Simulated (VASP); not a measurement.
# Ge2Sb2Te5: the band gap up a ladder of functionals

Aim: the band gap of Ge2Sb2Te5 at many levels of theory on one cell, with the cost of each. The levels: LDA, PBEsol, PBE, r2SCAN, TB-mBJ, BLYP, SCAN, HSE06, PBE + SOC and TB-mBJ + SOC. LASPH is on for some levels and off for others; the table marks which. The start is a computed cell from the Materials Project.

Calculated with VASP 6.6.1; LDA; plane waves and PAW (Ge_d, Sb, Te), in the first sound run; inputs show where later runs differ.

## Step 1: The starting structure

The structure is trigonal, space group P-3m1 (No. 164). The conventional cell has a = 4.294 Å, b = 4.294 Å, c = 17.101 Å, α = 90.00°, β = 90.00°, γ = 120.00°. Ge has 6 Te at 3.00 to 3.04 Å nearest. Sb has 6 Te at 3.01 to 3.20 Å nearest. Nearest to Te lie 6 Ge at 3.04 Å. Nearest to Te lie 3 Ge at 3.00 Å and 3 Sb at 3.20 Å. Nearest to Te lie 3 Sb at 3.01 Å. Farther neighbours and most contacts between anions are not listed.

## Step 2: Bands with LDA, k 4×4×1

Levels along the symmetry lines show where the bands peak and cross; KPOINTS_OPT computes them in the converged potential. LDA, the lowest rung, knows the local density alone.

Contents of INCAR:

```
SYSTEM = Ge2Sb2Te5
PREC = Accurate
ENCUT = 410
EDIFF = 1E-06
NELM = 100
ISMEAR = 0
SIGMA = 0.02
LREAL = .FALSE.
ALGO = Normal
GGA = CA
NBANDS = 56
LORBIT = 11
LWAVE = .FALSE.
LCHARG = .FALSE.
KPAR = 2
NCORE = 4
```

Contents of POSCAR:

```
Ge2Sb2Te5
1.0
    4.2940644248      0.0000000000      0.0000000000
   -2.1470322124      3.7187688774      0.0000000000
    0.0000000000      0.0000000000     17.1013460000
Ge Sb Te
2 2 5
Direct
    0.3333333300      0.6666666700      0.8971050000
    0.6666666700      0.3333333300      0.1028950000
    0.0000000000      0.0000000000      0.6799320000
    0.0000000000      0.0000000000      0.3200680000
    0.0000000000      0.0000000000      0.0000000000
    0.6666666700      0.3333333300      0.7984580000
    0.3333333300      0.6666666700      0.2015420000
    0.3333333300      0.6666666700      0.5801080000
    0.6666666700      0.3333333300      0.4198920000
```

Contents of KPOINTS:

```
Automatic mesh
0
Gamma
4 4 1
0 0 0
```

Contents of KPOINTS_OPT:

```
Line mode
12
Line-mode
Reciprocal
  0.00000000   0.00000000   0.00000000 GAMMA
  0.50000000   0.00000000   0.00000000 M

  0.50000000   0.00000000   0.00000000 M
  0.33333333   0.33333333   0.00000000 K

  0.33333333   0.33333333   0.00000000 K
  0.00000000   0.00000000   0.00000000 GAMMA

  0.00000000   0.00000000   0.00000000 GAMMA
  0.00000000   0.00000000   0.50000000 A

  0.00000000   0.00000000   0.50000000 A
  0.50000000   0.00000000   0.50000000 L

  0.50000000   0.00000000   0.50000000 L
  0.33333333   0.33333333   0.50000000 H

  0.33333333   0.33333333   0.50000000 H
  0.00000000   0.00000000   0.50000000 A

  0.50000000   0.00000000   0.50000000 L
  0.50000000   0.00000000   0.00000000 M

  0.33333333   0.33333333   0.00000000 K
  0.33333333   0.33333333   0.50000000 H
```

PAW data sets: Ge_d, Sb and Te (PBE family, release 64).

Started as:

```console
> mpirun -np 8 vasp_std
```

Output:

```text
[banner, memory and clock lines left out]
running    8 mpi-ranks, on    1 nodes
 distrk:  each k-point on    4 cores,    2 groups
 distr:  one band on    4 cores,    1 groups

 POSCAR found type information on POSCAR GeSbTe
 POSCAR found :  3 types and       9 ions
|                                                                             |
|               ----> ADVICE to this user running VASP <----                  |
|                                                                             |
|     You enforced a specific xc type in the INCAR file but a different       |
|     [... a line on the potential file left out ...]
|     I HOPE YOU KNOW WHAT YOU ARE DOING!                                     |
|                                                                             |

 LDA part: xc-table for (Slater(with rela. corr.)+CA(PZ))
 , standard interpolation
 POSCAR, INCAR and KPOINTS ok, starting setup
 FFT: planning ... GRIDC
 FFT: planning ... GRID_SOFT
 FFT: planning ... GRID
 WAVECAR not read
 entering main loop
       N       E                     dE             d eps       ncg     rms          rms(c)
DAV:   1     0.524167228063E+03    0.52417E+03   -0.22974E+04   584   0.141E+03
DAV:   2     0.489262281957E+02   -0.47524E+03   -0.44443E+03   464   0.488E+02
DAV:   3    -0.350117860459E+02   -0.83938E+02   -0.81789E+02   528   0.117E+02
DAV:   4    -0.401157267055E+02   -0.51039E+01   -0.50738E+01   528   0.356E+01
DAV:   5    -0.402715976537E+02   -0.15587E+00   -0.15582E+00   576   0.654E+00    0.105E+01
DAV:   6    -0.400411679041E+02    0.23043E+00   -0.69284E-01   560   0.358E+00    0.655E+00
DAV:   7    -0.402165929770E+02   -0.17543E+00   -0.11979E+00   552   0.419E+00    0.310E+00
DAV:   8    -0.400082881267E+02    0.20830E+00   -0.89630E-01   520   0.320E+00    0.617E-01
DAV:   9    -0.400053862797E+02    0.29018E-02   -0.78100E-02   512   0.102E+00    0.514E-01
DAV:  10    -0.400059822650E+02   -0.59599E-03   -0.86951E-03   544   0.274E-01    0.422E-01
DAV:  11    -0.400058751039E+02    0.10716E-03   -0.33774E-04   576   0.785E-02    0.395E-01
DAV:  12    -0.400057519939E+02    0.12311E-03   -0.13193E-04   472   0.387E-02    0.280E-01
DAV:  13    -0.400056140202E+02    0.13797E-03   -0.30513E-04   528   0.768E-02    0.222E-01
DAV:  14    -0.400056138247E+02    0.19545E-06   -0.86541E-05   520   0.249E-02    0.174E-01
DAV:  15    -0.400056058113E+02    0.80134E-05   -0.24887E-06   472   0.620E-03    0.141E-01
DAV:  16    -0.400055880274E+02    0.17784E-04   -0.78356E-06   472   0.753E-03    0.943E-02
DAV:  17    -0.400055734681E+02    0.14559E-04   -0.14011E-05   480   0.937E-03    0.295E-02
DAV:  18    -0.400055701892E+02    0.32789E-05   -0.39274E-06   504   0.542E-03    0.104E-02
DAV:  19    -0.400055694813E+02    0.70788E-06   -0.74382E-07   304   0.368E-03
   1 F= -.40005569E+02 E0= -.40005569E+02  d E =-.509227E-11
 Start KPOINTS_OPT (optional k-point list driver)
k-point batch [1-4\108]
       N       E                     dE             ncg
DAV:   1     0.964869404566E+03    0.46548E+03      584
DAV:   2    -0.945314050341E+03   -0.19102E+04      480
DAV:   3    -0.129517829349E+04   -0.34986E+03      528
DAV:   4    -0.131700761206E+04   -0.21829E+02      536
DAV:   5    -0.131764749262E+04   -0.63988E+00      560
DAV:   6    -0.131767640466E+04   -0.28912E-01      584
DAV:   7    -0.131767746589E+04   -0.10612E-02      608
DAV:   8    -0.131767749241E+04   -0.26522E-04      576
DAV:   9    -0.131767749334E+04   -0.93355E-06      408
[...]
k-point batch [105-108\108]
       N       E                     dE             ncg
DAV:   1     0.739310361282E+03   -0.66662E+04      584
DAV:   2    -0.115431431658E+04   -0.18936E+04      496
DAV:   3    -0.147996082042E+04   -0.32565E+03      536
DAV:   4    -0.149886365148E+04   -0.18903E+02      536
DAV:   5    -0.149945384429E+04   -0.59019E+00      512
DAV:   6    -0.149948189694E+04   -0.28053E-01      584
DAV:   7    -0.149948334000E+04   -0.14431E-02      600
DAV:   8    -0.149948335472E+04   -0.14722E-04      584
DAV:   9    -0.149948335516E+04   -0.43611E-06      344
```

Elapsed: 74 s, on 8 MPI ranks of Intel Xeon Platinum 8488C (Sapphire Rapids), shared host; peak memory 1.6 GiB.

The logs omit lines about the potential files and the build; timing stands in the text.

From OUTCAR (step 2):

```text
ion  position               nearest neighbor table
   1  0.333  0.667  0.897-   6 3.00   6 3.00   6 3.00   5 3.04   5 3.04   5 3.04
   2  0.667  0.333  0.103-   7 3.00   7 3.00   7 3.00   5 3.04   5 3.04   5 3.04
   3  0.000  0.000  0.680-   8 3.01   8 3.01   8 3.01   6 3.20   6 3.20   6 3.20
   4  0.000  0.000  0.320-   9 3.01   9 3.01   9 3.01   7 3.20   7 3.20   7 3.20
   5  0.000  0.000  0.000-   1 3.04   2 3.04   2 3.04   1 3.04   2 3.04   1 3.04
   6  0.667  0.333  0.798-   1 3.00   1 3.00   1 3.00   3 3.20   3 3.20   3 3.20
   7  0.333  0.667  0.202-   2 3.00   2 3.00   2 3.00   4 3.20   4 3.20   4 3.20
   8  0.333  0.667  0.580-   3 3.01   3 3.01   3 3.01
   9  0.667  0.333  0.420-   4 3.01   4 3.01   4 3.01

  LATTYP: Found a hexagonal cell.
 ALAT       =     4.2940644248
 C/A-ratio  =     3.9825545936

 Subroutine GETGRP returns: Found 12 space group operations
 (whereof 12 operations were pure point group operations)

The static configuration has the point symmetry D_3d.

 Found      4 irreducible k-points:

   k-points           NKPTS =      4   k-points in BZ     NKDIM =      4   number of bands    NBANDS=     56

   dimension x,y,z NGX =    28 NGY =   28 NGZ =  120
   dimension x,y,z NGXF=    56 NGYF=   56 NGZF=  240

   ENCUT  =  410.0 eV  30.13 Ry    5.49 a.u.   7.09  7.09 28.23*2*pi/ulx,y,z

   NELECT =      68.0000    total number of electrons

 k-points in reciprocal lattice and weights: Automatic mesh
   0.00000000  0.00000000  0.00000000       0.062
   0.25000000 -0.00000000  0.00000000       0.375
   0.50000000 -0.00000000  0.00000000       0.188
   0.25000000  0.25000000  0.00000000       0.375

 average (electrostatic) potential at core
       1 -72.9906       2 -72.9906       3 -87.0992       4 -87.0992       5 -88.1145
       6 -88.2252       7 -88.2252       8 -88.4606       9 -88.4606

 E-fermi :   6.1024

 k-point     1 :       0.0000    0.0000    0.0000
  band No.  band energies     occupation
    ...
     30       4.6872      2.00000
     31       4.6872      2.00000
     32       4.7427      2.00000
     33       5.0673      2.00000
     34       5.9249      2.00000
     35       6.1907      0.00000
     36       6.1907      0.00000
     37       6.1963      0.00000
     38       6.8409      0.00000
     39       6.8409      0.00000
    ...

 k-point     2 :       0.2500   -0.0000    0.0000
  band No.  band energies     occupation
    ...
     30       4.1605      2.00000
     31       4.3802      2.00000
     32       4.7752      2.00000
     33       5.2447      2.00000
     34       5.4073      2.00000
     35       6.6221      0.00000
     36       6.6848      0.00000
     37       6.8641      0.00000
     38       7.4829      0.00000
     39       7.5041      0.00000
    ...

 k-point     3 :       0.5000   -0.0000    0.0000
  band No.  band energies     occupation
    ...
     30       3.9050      2.00000
     31       4.3108      2.00000
     32       4.4197      2.00000
     33       4.6199      2.00000
     34       5.0801      2.00000
     35       6.3555      0.00000
     36       6.8574      0.00000
     37       6.9467      0.00000
     38       7.1580      0.00000
     39       7.1896      0.00000
    ...

  Total       -5.4459807     -5.4459807     -6.4609437      0.0000000      0.0000000      0.0000000
  in kB      -31.9513079    -31.9513079    -37.9060472      0.0000000      0.0000000      0.0000000
  external PRESSURE =     -33.9362210 kB  Pullay stress =       0.0000000 kB

  energy-cutoff  :      410.00
  volume of cell :      273.09
      direct lattice vectors                 reciprocal lattice vectors
     4.294064425  0.000000000  0.000000000     0.232879599  0.134453099  0.000000000
    -2.147032212  3.718768877  0.000000000     0.000000000  0.268906198  0.000000000
     0.000000000  0.000000000 17.101346000     0.000000000  0.000000000  0.058474929

 POSITION                                       TOTAL-FORCE (eV/Angst)
 -----------------------------------------------------------------------------------
     -0.00000      2.47918     15.34170        -0.000000      0.000000      0.021803
      2.14703      1.23959      1.75964         0.000000     -0.000000     -0.021803
      0.00000      0.00000     11.62775        -0.000000      0.000000     -0.057376
      0.00000      0.00000      5.47359        -0.000000      0.000000      0.057376
      0.00000      0.00000      0.00000        -0.000000      0.000000      0.000000
      2.14703      1.23959     13.65471         0.000000      0.000000      0.123109
     -0.00000      2.47918      3.44664        -0.000000      0.000000     -0.123109
     -0.00000      2.47918      9.92063         0.000000     -0.000000      0.257949
      2.14703      1.23959      7.18072        -0.000000      0.000000     -0.257949
 -----------------------------------------------------------------------------------
    total drift:                                0.000000      0.000000      0.000000

  FREE ENERGIE OF THE ION-ELECTRON SYSTEM (eV)
  ---------------------------------------------------
  free  energy   TOTEN  =       -40.0055694813 eV

  energy  without entropy=      -40.0055694813  energy(sigma->0) =      -40.00556948

 total charge
# of ion       s       p       d       tot
------------------------------------------
    1        1.325   0.747  10.010  12.082
    2        1.325   0.747  10.010  12.082
    3        1.302   0.976   0.046   2.324
    4        1.302   0.976   0.046   2.324
    5        1.393   1.922   0.029   3.344
    6        1.398   1.923   0.031   3.352
    7        1.398   1.923   0.031   3.352
    8        1.421   1.878   0.028   3.328
    9        1.421   1.878   0.028   3.328
--------------------------------------------------
tot         12.286  12.970  20.260  45.515

[... 1 further part left out ...]
```

Spin-orbit coupling is off here; with elements this heavy it splits and shifts levels by tenths of an eV or more. The PAW data sets were made with PBE, though LDA sets exist; this is a small mismatch. At this level the cell is under a tension of 3.4 GPa, so at these settings it is away from equilibrium.

Numbers from this step:

* SCF cycles: 19
* electrons: 68
* bands: 56
* irreducible k-points: 4
* symmetry operations: 12
* free energy (TOTEN): -40.01 eV
* Fermi energy: 6.102 eV
* pressure: -3.394 GPa
* metallic: no
* least gap on mesh and path: 0.2071 eV
* least direct gap on mesh and path: 0.2657 eV
* valence top at k: 0, 0, 0
* conduction bottom at k: 0.06061, 0.06061, 0
* least direct gap at k: 0, 0, 0

Electronic bands along the path, in eV, zero at the valence-band top; v1 is the highest filled band, c1 the lowest empty one:

```csv
point,v4,v3,v2,v1,c1,c2,c3,c4
Γ,-1.24,-1.18,-0.86,0.00,0.27,0.27,0.27,0.92
0.55 of the way,-1.59,-1.20,-0.85,-0.60,0.74,0.81,1.06,1.54
M,-1.61,-1.51,-1.30,-0.84,0.43,0.93,1.02,1.23
0.55 of the way,-1.72,-1.36,-1.15,-0.83,0.55,1.15,1.28,1.62
K,-2.34,-0.76,-0.76,-0.65,0.67,0.67,0.92,2.66
0.45 of the way,-1.62,-1.10,-0.64,-0.58,0.62,0.89,0.93,1.65
Γ,-1.24,-1.18,-0.86,0.00,0.27,0.27,0.27,0.92
0.45 of the way,-1.27,-1.27,-0.80,-0.07,0.32,0.32,0.38,0.79
A,-1.32,-1.32,-0.74,-0.14,0.49,0.49,0.54,0.57
0.55 of the way,-1.45,-1.15,-1.08,-0.39,0.64,0.81,1.11,1.36
L,-2.10,-1.80,-1.26,-0.57,0.31,0.55,1.54,1.57
0.55 of the way,-2.26,-1.58,-0.70,-0.70,0.59,0.83,1.60,1.64
H,-1.72,-1.36,-1.36,-1.27,1.53,1.53,1.68,1.68
0.45 of the way,-1.37,-1.13,-0.94,-0.74,0.96,1.07,1.24,1.25
A,-1.32,-1.32,-0.74,-0.14,0.49,0.49,0.54,0.57
jump to L,-2.10,-1.80,-1.26,-0.57,0.31,0.55,1.54,1.57
0.45 of the way,-1.96,-1.44,-1.36,-0.76,0.53,0.69,0.91,1.51
M,-1.61,-1.51,-1.30,-0.84,0.43,0.93,1.02,1.23
jump to K,-2.34,-0.76,-0.76,-0.65,0.67,0.67,0.92,2.66
0.55 of the way,-2.03,-1.08,-1.08,-0.95,1.04,1.04,1.25,2.20
H,-1.72,-1.36,-1.36,-1.27,1.53,1.53,1.68,1.68
```

Of the projections kept (Ge, Sb, Te), the largest for each band there; the rest of the weight can lie on other orbitals:

```csv
point,v4,v3,v2,v1,c1,c2,c3,c4
Γ,Te 0.95,Te 0.58,Te 0.55,Te 0.69,Ge 0.37,Ge 0.37,Te 0.40,Te 0.46
M,Te 0.86,Te 0.94,Te 0.62,Te 0.65,Sb 0.36,Te 0.53,Ge 0.43,Te 0.48
K,Te 0.63,Te 0.83,Te 0.83,Te 0.81,Ge 0.35,Ge 0.35,Sb 0.40,Te 0.55
Γ,Te 0.95,Te 0.58,Te 0.55,Te 0.69,Ge 0.37,Ge 0.37,Te 0.40,Te 0.46
A,Te 0.93,Te 0.93,Te 0.53,Te 0.63,Ge 0.46,Ge 0.46,Te 0.57,Sb 0.51
L,Te 0.55,Te 0.77,Te 0.95,Te 0.69,Te 0.34,Ge 0.37,Te 0.50,Te 0.65
```

Force by atom:

```csv
atom,x (eV/Å),y (eV/Å),z (eV/Å),size
Ge1,0.000,0.000,0.022,0.022
Ge2,0.000,0.000,-0.022,0.022
Sb3,0.000,0.000,-0.057,0.057
Sb4,0.000,0.000,0.057,0.057
Te5,0.000,0.000,0.000,0.000
Te6,0.000,0.000,0.123,0.123
Te7,0.000,0.000,-0.123,0.123
Te8,0.000,0.000,0.258,0.258
Te9,0.000,0.000,-0.258,0.258
```

The gap is 0.21 eV, indirect, from Γ to a point between the labelled ones.

[end of part 1 of 5]

[Lines on the potential files, build, host, timing and source positions are cut from VASP's logs without a mark.]

[Logs are printed without paths, hosts, clocks, repeated set-up lines and the standing remarks that a program may print on its own settings, such as how far it seeks lower states.]

[Hosts, paths, dates, database ids (printed as entryN), source tags and the programs' standing remarks are cut or masked in the printed files.]

[A measured line is paired with the nearest computed mode of its activity, which favours agreement.]

[In band tables of VASP the shares of atoms and orbitals are scaled to a sum of 1 inside the atoms' spheres.]
